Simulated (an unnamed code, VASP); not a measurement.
## Cross-check of MoSe2 (monolayer MoSe2) between VASP and the unnamed code

One calculation is typed for both programs; each brings its own data sets. How far apart do they land? The structure shown is the start of the unnamed-code relaxation below; VASP solves that cell, so the two are compared at the walk's first step.

Method: plane waves, with VASP 6.6.1 beside it; PBE, PBEsol and LDA, in the unnamed code.

### Step 1. The structure

The cell holds 3 atoms: 1 Mo and 2 Se. Cell: a = 3.289 Å, b = 3.289 Å, c = 20.000 Å, α = 90.0°, β = 90.0°, γ = 120.0°. Vacuum lies along c.

### Step 2. The unnamed code: relaxation, PBE

The unnamed code runs on its default PAW (the set named soft_2) files.

The two programs are compared at the cell with which this relaxation starts, whose forces are those of its first step.

input.yaml reads:

```yaml
crystal:
  lattice:
    - [3.289, 0.0, 0.0]
    - [-1.6445, 2.848357553, 0.0]
    - [0.0, 0.0, 20.0]
  atoms:
    - { symbol: Mo, position: [0.3333333333, 0.6666666667, 0.5] }
    - { symbol: Se, position: [0.6666666667, 0.3333333333, 0.58345] }
    - { symbol: Se, position: [0.6666666667, 0.3333333333, 0.41655] }
hamiltonian:
  xc: pbe
kpoints:
  mp_grid: { grid: [12, 12, 1] }
scf:
  occupations: { method: fermi_dirac, width: 0.02 }
  convergence: { dr2_threshold: 1.0e-09 }
relax:
  cell: { fix: [c, alpha, beta] }
  f_tol: 0.003
  max_steps: 40
```

On the command line:

```sh
dft run input.yaml --threads 2 --pin off --max-ram 4096MiB --backend cpu --events-out ev --progress --plain --runs-dir out
```

Numbers of over 12 decimals in the logs are rounded to 6 here.

Output:

```text
Warning: relax.cell: scf.convergence.dr2_threshold = 1e-9 eV is looser than the 3e-10 eV advised for a relaxation that steers and ends on the stress (1e-10 eV for each atom of the cell: 3). What an SCF threshold leaves in a stress goes as its square root, and in the free energy as the threshold itself, and one threshold admits the most on a small cell: [figures from the program's tests cut] Set scf.convergence.dr2_threshold to 3e-10 eV or tighter. The threshold is an SCF's pass mark: one that does not reach it within its budget of iterations ends unconverged, or closes short of it on a stop that the run arms, and scf.convergence.dr2_threshold's page says what that costs each kind of run
Engine: dft, aarch64-unknown-linux-gnu
Pseudopotentials: kind: paw
Pseudopotential: Mo, paw, valence charge 14, recommended cutoff 420 eV (normal), Mo.paw
Pseudopotential: Se, paw, valence charge 16, recommended cutoff 420 eV (normal), Se.paw
Functional definition: PBE
  parameter kappa = 0.804
  parameter beta = 0.066725
  exchange = pbe_x(kappa = kappa, mu = beta*pi^2/3)
  correlation = pbe_c(beta = beta)
Crystal: 3 atoms, lattice volume = 187.365 Å³
Basis set: ecut = 420 eV, 3727 PW (Γ), exchange–correlation on 48×48×270 points (8 copies of the dense FFT grid, shifted against one another)
Bands: 28, of which v1, the nominal top of the filled ones, is band 23 counted from 1 (22 counted from 0)
Symmetry: 12 space group operations
Space group: P-6m2 (ITA 187), of the structure as read, at distance tolerance 5.7e-5 Å
k-points: 19 of 144 (time reversal used)
Non-local potential: Mo, projectors of the file, l = 0: 3, l = 1: 2, l = 2: 2, l = 3: 1
Non-local potential: Se, projectors of the file, l = 0: 2, l = 1: 2, l = 2: 3, l = 3: 1
PAW form: soft (Blöchl's): semilocal exchange-correlation on the pseudo side does not see the compensation charge
PAW one-centre angular grid: Mo, 590 points (default); XC on 64 Gauss nodes
PAW one-centre angular grid: Se, 590 points (default); XC on 64 Gauss nodes
Initial density: superposition of atomic densities (neutral atoms: chi_scale 0, normalization atom), corrected by the library's trained network
Initial wavefunctions: pseudopotential atomic-orbital guess
Functional: x = pbe(κ = 0.804, μ = 0.219515), c = pbe(β = 0.066725)
SCF iter   1: F=—  HF=-15896.210886 eV  |F-HF|=—  |Δ(HF+E_count)|=         —  Δρ=2.81e-3  dr2=4.36e-3  ethr=1.77e-3  ⟨swp⟩=9.6  Hψ=2644  notcnv=0
preconditioner: auto → none  [insulator: Δε(μ)=1.539 eV  Ē_g=8.382 eV  σ=0.020 eV  W_gap=1.00  n_scr=12 (ndim 8)  ℏωp=11.5 eV  f_vac=0.662  D(μ)=0.00/eV (n_scr^D=0)  ε∞_Penn≈2.9]
SCF iter   2: F=—  HF=-15896.216329 eV  |F-HF|=—  |Δ(HF+E_count)|=   5.44e-3  Δρ=1.69e-3  dr2=6.78e-3  ethr=9.48e-6  ⟨swp⟩=3.1  Hψ=1151  notcnv=0  defer=19
SCF iter   3: F=—  HF=-15896.218558 eV  |F-HF|=—  |Δ(HF+E_count)|=   2.23e-3  Δρ=1.75e-3  dr2=1.43e-2  ethr=9.48e-6  ⟨swp⟩=2.0  Hψ=722  notcnv=0  defer=19
SCF iter   4: F=—  HF=-15896.217063 eV  |F-HF|=—  |Δ(HF+E_count)|=   1.50e-3  Δρ=9.26e-4  dr2=7.39e-4  ethr=9.48e-6  ⟨swp⟩=2.0  Hψ=704  notcnv=0  defer=19
SCF iter   5: F=—  HF=-15896.217826 eV  |F-HF|=—  |Δ(HF+E_count)|=   7.62e-4  Δρ=8.65e-5  dr2=1.68e-5  ethr=1.61e-6  ⟨swp⟩=2.0  Hψ=723  notcnv=0  defer=19
SCF iter   6: F=—  HF=-15896.217802 eV  |F-HF|=—  |Δ(HF+E_count)|=   2.39e-5  Δρ=3.46e-5  dr2=2.42e-6  ethr=3.66e-8  ⟨swp⟩=2.2  Hψ=758  notcnv=0  defer=19
SCF iter   7: F=—  HF=-15896.217768 eV  |F-HF|=—  |Δ(HF+E_count)|=   3.35e-5  Δρ=1.19e-5  dr2=3.14e-7  ethr=5.27e-9  ⟨swp⟩=2.0  Hψ=653  notcnv=0  defer=19
SCF iter   8: F=—  HF=-15896.217768 eV  |F-HF|=—  |Δ(HF+E_count)|=   7.76e-9  Δρ=3.88e-6  dr2=3.93e-8  ethr=6.82e-10  ⟨swp⟩=2.2  Hψ=643  notcnv=0  defer=19
SCF iter   9: F=-15896.217768 eV  HF=-15896.217768 eV  |F-HF|=4.47e-10  |Δ(HF+E_count)|=   9.70e-9  Δρ=4.34e-7  dr2=1.70e-10  ethr=2.17e-12  ⟨swp⟩=4.8  Hψ=2481  notcnv=0
SCF 1 converged in 9 iterations: F = -15896.217768 eV  dr2 = 1.70e-10
  greatest PAW one-centre occupation: 1.000 electrons in one spin orbital (limit 2), on the Se atom at site 2 (counted from 0), in its partial waves of l = 2
relax step   1: F+E_penalty+E_count = -15896.21776816 eV  Δ(F+E_penalty+E_count) = +0.000e0 eV  max|allowed force component| = 1.762e-1 eV/Å  Δτ_max = 0.0000 Å  P = +0.719 GPa  Ω = 187.365 Å³  fix = [c, alpha, beta]  reactions: c +0.503 GPa  (9 SCF iters, accepted)
[...]
relax step   2: F+E_penalty+E_count = -15896.22427261 eV  Δ(F+E_penalty+E_count) = -6.504e-3 eV  max|allowed force component| = 6.267e-2 eV/Å  Δτ_max = 0.0019 Å  P = -0.316 GPa  Ω = 192.813 Å³  energy of the carried Pulay correction = -2.369e-4 eV  fix = [c, alpha, beta]  reactions: c -0.173 GPa  (8 SCF iters, accepted)
[...]
relax step   3: F+E_penalty+E_count = -15896.22656487 eV  Δ(F+E_penalty+E_count) = -2.292e-3 eV  max|allowed force component| = 9.537e-3 eV/Å  Δτ_max = 0.0023 Å  P = -0.019 GPa  Ω = 190.937 Å³  energy of the carried Pulay correction = -1.561e-4 eV  fix = [c, alpha, beta]  reactions: c -0.027 GPa  (7 SCF iters, accepted)
[...]
relax step   4: F+E_penalty+E_count = -15896.22657185 eV  Δ(F+E_penalty+E_count) = -6.988e-6 eV  max|allowed force component| = 2.506e-3 eV/Å  Δτ_max = 0.0007 Å  P = +0.003 GPa  Ω = 190.911 Å³  energy of the carried Pulay correction = -1.549e-4 eV  fix = [c, alpha, beta]  reactions: c +0.007 GPa  (5 SCF iters, accepted)
[...]
relax step   5: F+E_penalty+E_count = -15896.22672491 eV  Δ(F+E_penalty+E_count) = -1.531e-4 eV  max|allowed force component| = 2.449e-3 eV/Å  Δτ_max = 0.0000 Å  P = +0.003 GPa  Ω = 190.911 Å³  fix = [c, alpha, beta]  reactions: c +0.007 GPa  stress off target by 5.05e-4 GPa on what of the cell is left free  SCF on the basis re-selected at this cell (its energy is not comparable with the rows above)  (7 SCF iters)
basis re-selected at this cell: Δ(F+E_penalty+E_count) = -1.531e-4 eV, ΔP = -0.001 GPa vs the last step (what re-selecting the basis moved, of the pressure what is left beyond the Pulay correction that the steps carried, after the strain that the cell walked since its last selection, with what the two solves' SCF thresholds leave and, on support functions, any second-order correction that the steps lacked; it is no m [...]
SCF converged after 7 iterations
Free energy (F): -15896.226725 eV
Harris-Foulkes:  -15896.226725 eV  (|F-HF|=6.96e-8)
Internal energy: -15896.226725 eV  (E = F + TS)
E sigma→0 (E₀):  -15896.226725 eV
Fermi energy:    0.913712 eV
--- Per-component energies (eV) ---
  E_band       = -1357.899457
  E_kinetic    = 678.052210
  E_local      = -42521.717458  (includes V_loc(G=0)·N_el)
  E_nonlocal   = -1047.947758
  E_hartree    = 20833.011567
  E_xc         = -392.173775
  E_vxc        = -425.731875  (∫ρ·V_xc dr)
  E_paw        = -7024.176355  (= ΣΔE_a)
  E_vpaw       = 293.424395  (= ΣTr[D̂ρ^β])
  E_aug_tail   = -0.001128  (compensation charges beyond the density's cutoff)
  E_ewald      = 13578.725972
  E_smearing   = -0.000000  (= −TS)
  E_closure    = 0.000000  (closes the sum)
  Σ components = -15896.226725   (vs F -15896.226725, Δ=0.00e0)
--- Forces (eV/Å), atoms counted from 1 ---
  atom   1  Mo     0.00000000     0.00000000     0.00000000
  atom   2  Se    -0.00000000     0.00000000     0.00244903
  atom   3  Se    -0.00000000     0.00000000    -0.00244903
  max |Σ_I F_I| component: 9.25e-18 eV/Å
--- Stress (GPa, compression-positive) ---
        0.000505      -0.000000       0.000000
        0.000000       0.000505       0.000000
        0.000000       0.000000       0.006793
  P = ⅓ Tr σ = 0.0026 GPa (0.026 kbar)
--- Relaxed structure (4 steps of the walk, 4 accepted, 1 SCFs on fresh bases) ---
  F+E_penalty+E_count = -15896.22672491 eV   max|allowed force component| = 2.449e-3 eV/Å   (the final SCF, on the basis selected at the relaxed cell)
  cell:  # Å, volume = 190.9108 Å³
    - [3.319976, 0, 0.0]
    - [-1.659988, 2.875183, 0.0]
    - [0.0, 0.0, 20.0]
  atoms:
    - { symbol: Mo, position: [0.333333, 0.666667, 0.500000] }
    - { symbol: Se, position: [0.666667, 0.333333, 0.583436] }
    - { symbol: Se, position: [0.666667, 0.333333, 0.416564] }
```

Run time: 17 s. Hardware: 2 threads of Arm Neoverse V1, shared host; peak memory 0.44 GiB.

### Step 3. VASP: single point, PBE, start cell

The same cell, functional, mesh and smearing now go to VASP, with its own data sets.

Lines of VASP's logs that name or quote its potential files are left out.

INCAR reads:

```
SYSTEM = MoSe2
PREC = Accurate
ENCUT = 400
EDIFF = 1E-06
NELM = 120
ISMEAR = -1
SIGMA = 0.02
LREAL = .FALSE.
ALGO = Normal
GGA = PE
NBANDS = 19
LASPH = .TRUE.
LORBIT = 11
LWAVE = .FALSE.
LCHARG = .FALSE.
ISIF = 2
GGA_COMPAT = .FALSE.
EFERMI = MIDGAP
KPAR = 2
```

POSCAR reads:

```
MoSe2
1.0
    3.2890000000      0.0000000000      0.0000000000
   -1.6445000000      2.8483580000      0.0000000000
    0.0000000000      0.0000000000     20.0000000000
Mo Se
1 2
Direct
    0.3333332748      0.6666665496      0.5000000000
    0.6666667252      0.3333334504      0.5834500000
    0.6666667252      0.3333334504      0.4165500000
```

KPOINTS reads:

```
Automatic mesh
0
Gamma
12 12 1
0 0 0
```

The projector-augmented-wave data sets are Mo_sv and Se (PBE family, release 64).

On the command line:

```sh
mpirun -np 2 vasp_std
```

Output:

```text
[banner, memory and clock lines left out]
running    2 mpi-ranks, on    1 nodes
 distrk:  each k-point on    1 cores,    2 groups
 distr:  one band on    1 cores,    1 groups

 POSCAR found type information on POSCAR MoSe
 POSCAR found :  2 types and       3 ions
 LDA part: xc-table for (Slater+PW92), standard interpolation
 POSCAR, INCAR and KPOINTS ok, starting setup
 FFT: planning ... GRIDC
 FFT: planning ... GRID_SOFT
 FFT: planning ... GRID
 WAVECAR not read
 entering main loop
       N       E                     dE             d eps       ncg     rms          rms(c)
DAV:   1     0.125223850612E+03    0.12522E+03   -0.12379E+04  1010   0.889E+02
DAV:   2    -0.118829964693E+02   -0.13711E+03   -0.13376E+03   960   0.208E+02
DAV:   3    -0.208772690553E+02   -0.89943E+01   -0.89290E+01   975   0.475E+01
DAV:   4    -0.209844294255E+02   -0.10716E+00   -0.10695E+00   886   0.549E+00
DAV:   5    -0.209859475666E+02   -0.15181E-02   -0.15179E-02   888   0.654E-01    0.176E+01
DAV:   6    -0.203705839147E+02    0.61536E+00   -0.83398E+00   767   0.169E+01    0.522E+00
DAV:   7    -0.202054933555E+02    0.16509E+00   -0.54957E+00   789   0.123E+01    0.497E+00
DAV:   8    -0.199805604160E+02    0.22493E+00   -0.10699E+00   809   0.591E+00    0.958E-01
DAV:   9    -0.199787166189E+02    0.18438E-02   -0.50384E-02   860   0.130E+00    0.685E-01
DAV:  10    -0.199761331695E+02    0.25834E-02   -0.10343E-02   833   0.657E-01    0.135E-01
DAV:  11    -0.199756091169E+02    0.52405E-03   -0.54889E-04   982   0.139E-01    0.612E-02
DAV:  12    -0.199754229684E+02    0.18615E-03   -0.24523E-04   936   0.649E-02    0.312E-02
DAV:  13    -0.199754954915E+02   -0.72523E-04   -0.18786E-04   928   0.606E-02    0.194E-02
DAV:  14    -0.199758011169E+02   -0.30563E-03   -0.53507E-05   910   0.400E-02    0.156E-02
DAV:  15    -0.199758925225E+02   -0.91406E-04   -0.89684E-06   855   0.133E-02    0.939E-03
DAV:  16    -0.199759463097E+02   -0.53787E-04   -0.41106E-06   784   0.786E-03    0.317E-03
DAV:  17    -0.199759677900E+02   -0.21480E-04   -0.14978E-06   756   0.458E-03    0.234E-03
DAV:  18    -0.199759705522E+02   -0.27622E-05   -0.11158E-06   758   0.287E-03    0.138E-03
DAV:  19    -0.199759837940E+02   -0.13242E-04   -0.62198E-07   650   0.320E-03    0.150E-03
DAV:  20    -0.199759906805E+02   -0.68865E-05   -0.33412E-07   700   0.172E-03    0.483E-04
DAV:  21    -0.199759920770E+02   -0.13965E-05   -0.31549E-08   543   0.748E-04    0.165E-04
DAV:  22    -0.199759927054E+02   -0.62844E-06   -0.26439E-08   564   0.396E-04
   1 F= -.19975993E+02 E0= -.19975993E+02  d E =-.542792E-18
```

From OUTCAR (step 3):

```text
ion  position               nearest neighbor table
   1  0.333  0.667  0.500-   2 2.53   3 2.53   2 2.53   3 2.53   2 2.53   3 2.53
   2  0.667  0.333  0.583-   1 2.53   1 2.53   1 2.53
   3  0.667  0.333  0.417-   1 2.53   1 2.53   1 2.53

  LATTYP: Found a hexagonal cell.
 ALAT       =     3.2890000000
 C/A-ratio  =     6.0808756461

 Subroutine GETGRP returns: Found 12 space group operations
 (whereof 12 operations were pure point group operations)

The static configuration has the point symmetry D_3h.

 Found     19 irreducible k-points:

   k-points           NKPTS =     19   k-points in BZ     NKDIM =     19   number of bands    NBANDS=     19

   dimension x,y,z NGX =    24 NGY =   24 NGZ =  140
   dimension x,y,z NGXF=    48 NGYF=   48 NGZF=  280

   ENCUT  =  400.0 eV  29.40 Ry    5.42 a.u.   5.36  5.36 32.61*2*pi/ulx,y,z

   NELECT =      26.0000    total number of electrons

 k-points in reciprocal lattice and weights: Automatic mesh
   0.00000000  0.00000000  0.00000000       0.007
   0.08333333 -0.00000000  0.00000000       0.042
   0.16666667 -0.00000000  0.00000000       0.042
   0.25000000 -0.00000000  0.00000000       0.042
   0.33333333  0.00000000  0.00000000       0.042
   0.41666667 -0.00000000  0.00000000       0.042
   0.50000000 -0.00000000  0.00000000       0.021
   0.08333333  0.08333333  0.00000000       0.042
   0.16666667  0.08333333  0.00000000       0.083
[...]
0.33333333  0.25000000  0.00000000       0.083
   0.33333333  0.33333333  0.00000000       0.014

 average (electrostatic) potential at core
       1 -83.1861       2 -59.7236       3 -59.7236

 E-fermi :  -0.8630

 k-point     1 :       0.0000    0.0000    0.0000
  band No.  band energies     occupation
    ...
      9      -3.7556      2.00000
     10      -3.5281      2.00000
     11      -2.7554      2.00000
     12      -2.7554      2.00000
     13      -1.9491      2.00000
     14       1.2882      0.00000
     15       1.2882      0.00000
     16       1.5295      0.00000
     17       1.5295      0.00000
     18       3.0188      0.00000
    ...

 k-point     2 :       0.0833   -0.0000    0.0000
  band No.  band energies     occupation
    ...
      9      -3.8149      2.00000
     10      -3.6583      2.00000
     11      -2.9140      2.00000
     12      -2.6203      2.00000
     13      -1.9739      2.00000
     14       1.0099      0.00000
     15       1.0928      0.00000
     16       1.3815      0.00000
     17       1.4342      0.00000
     18       3.2332      0.00000
    ...

 k-point     3 :       0.1667   -0.0000    0.0000
  band No.  band energies     occupation
    ...
      9      -4.3615      2.00000
     10      -3.3861      2.00000
     11      -3.2907      2.00000
     12      -2.6536      2.00000
     13      -2.1226      2.00000
     14       0.4543      0.00000
     15       0.7352      0.00000
     16       1.0332      0.00000
     17       1.7604      0.00000
     18       3.6400      0.00000
    ...

  Total        0.9426337      0.9426340      0.5952389      0.0000000     -0.0000000      0.0000000
  in kB        8.0605581      8.0605607      5.0899491      0.0000000     -0.0000000      0.0000000
  external PRESSURE =       7.0703560 kB  Pullay stress =       0.0000000 kB

  energy-cutoff  :      400.00
  volume of cell :      187.36
      direct lattice vectors                 reciprocal lattice vectors
     3.289000000  0.000000000  0.000000000     0.304043782  0.175539732  0.000000000
    -1.644500000  2.848358000  0.000000000     0.000000000  0.351079464  0.000000000
     0.000000000  0.000000000 20.000000000     0.000000000  0.000000000  0.050000000

 POSITION                                       TOTAL-FORCE (eV/Angst)
 -----------------------------------------------------------------------------------
     -0.00000      1.89890     10.00000         0.000000     -0.000000      0.000000
      1.64450      0.94945     11.66900        -0.000000      0.000000      0.214871
      1.64450      0.94945      8.33100        -0.000000      0.000000     -0.214871
 -----------------------------------------------------------------------------------
    total drift:                                0.000000      0.000417      0.000000

  FREE ENERGIE OF THE ION-ELECTRON SYSTEM (eV)
  ---------------------------------------------------
  free  energy   TOTEN  =       -19.9759927054 eV

  energy  without entropy=      -19.9759927054  energy(sigma->0) =      -19.97599271

 total charge
# of ion       s       p       d       tot
------------------------------------------
    1        2.273   6.188   3.948  12.409
    2        1.478   2.333   0.063   3.873
    3        1.478   2.333   0.063   3.873
--------------------------------------------------
tot          5.229  10.854   4.073  20.156

[... 3 further parts left out ...]
```

This run has no spin polarisation, so a moment on Mo, if there is one, isn't seen.

### Step 4. Comparison

Known differences besides the potentials themselves: the data sets hold 46 valence electrons in the unnamed code (on its default PAW (the set named soft_2) files) and 26 in VASP; the cutoff is 420 eV in the unnamed code and 400 eV in VASP. Total energies have different zeros and are not compared.

Forces (eV/Å; atoms numbered as in POSCAR):

| atom | unnamed code x, y, z | VASP x, y, z |
| --- | --- | --- |
| Mo1 | 0.000, 0.000, 0.000 | 0.000, 0.000, 0.000 |
| Se2 | 0.000, 0.000, 0.176 | 0.000, 0.000, 0.215 |
| Se3 | 0.000, 0.000, -0.176 | 0.000, 0.000, -0.215 |

The forces differ by 18 meV/Å r.m.s., which is 18.0 % of the r.m.s. force of 0.101 eV/Å (both taken over all components). Where the cell holds vacuum, a pressure given here is an average over it and none of the material.

### Step 5. What the set-up changes

Further runs change the set-up of one program: the unnamed code's method, potentials or start, or VASP's data sets, cutoff or form of LDA. The table gives that difference for each run.

```
                                                           run  r.m.s. force difference (meV/Å)
                                                      as above                               18
VASP with the data sets Mo and Se_sv_GW and a cutoff of 620 eV                               20
```

### Step 6. The unnamed code: relaxation, PBEsol

The two programs are compared at the cell with which this relaxation starts, whose forces are those of its first step.

The structure compared here is the start of the unnamed-code relaxation; VASP solves that cell, so the two are compared at the walk's first step.

input.yaml: that of step 2 with these lines changed.

```diff
@@ -10,3 +10,3 @@
 hamiltonian:
-  xc: pbe
+  xc: pbesol
 kpoints:
```

On the command line:

```sh
dft run input.yaml --threads 2 --pin off --max-ram 4096MiB --backend cpu --events-out ev --progress --plain --runs-dir out
```

Output:

```text
[...]
Crystal: 3 atoms, lattice volume = 187.365 Å³
Basis set: ecut = 420 eV, 3727 PW (Γ), exchange–correlation on 48×48×270 points (8 copies of the dense FFT grid, shifted against one another)
Bands: 28, of which v1, the nominal top of the filled ones, is band 23 counted from 1 (22 counted from 0)
Symmetry: 12 space group operations
[...]
0.000000       0.000000       0.000349
  P = ⅓ Tr σ = -0.0010 GPa (-0.010 kbar)
--- Relaxed structure (5 steps of the walk, 5 accepted, 1 SCFs on fresh bases) ---
[...]
cell:  # Å, volume = 184.9306 Å³
    - [3.267564, 0.0, 0.0]
    - [-1.633782, 2.829793, 0.0]
    - [0.0, 0.0, 20.0]
  atoms:
    - { symbol: Mo, position: [0.333333, 0.666667, 0.5] }
    - { symbol: Se, position: [0.666667, 0.333333, 0.583153] }
    - { symbol: Se, position: [0.666667, 0.333333, 0.416847] }
[key lines of the parts left out:]
SCF converged after 5 iterations
Free energy (F): -15747.994751 eV
Fermi energy:    1.092435 eV
```

The job ended after 20 s (2 threads of Arm Neoverse V1, shared host; peak memory 0.43 GiB).

(Continued in part 2 of 2.)

[Lines on the potential files, build, host, timing and source positions are cut from VASP's logs without a mark.]

[Logs are printed without paths, hosts, clocks, repeated set-up lines and the standing remarks that a program may print on its own settings, such as how far it seeks lower states.]

[Hosts, paths, dates, database ids (printed as entryN), source tags and the programs' standing remarks are cut or masked in the printed files.]

[VASP runs that did not converge can be left out without a line of their own.]
